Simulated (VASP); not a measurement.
Consider the following.

```
Au
1.0
    0.00000     2.07727     2.07727
    2.10842     0.00000     2.07727
    2.10842     2.07727     0.00000
Au
1
Direct
  0.00000   0.00000   0.00000
```

Level of theory: PBE GGA, VASP's PBE PAW potentials (set 64) (plane waves; VASP). Settings: 480 eV cut-off, 14×14×14 Γ-centred mesh, first-order Methfessel-Paxton smearing of 0.10 eV, potentials Au.

Unless said otherwise, spin-orbit coupling is left out, though it shifts the bands of the heavy elements here.

### Question
What does the run give for the energy per atom (σ→0), pressure, band gap (on the k-mesh) with the smallest direct gap where there is one?

### Answer

```json
{
  "band gap (on the k-mesh)": "none (metal, semimetal or under 0.01 eV)",
  "energy per atom (σ→0)": "-3.216 eV/atom",
  "pressure": "-1.95 GPa"
}
```

Only differences to runs with the same potentials and settings are physical.

The compound is Au in the fcc structure. This cell was strained or had an atom moved on purpose.
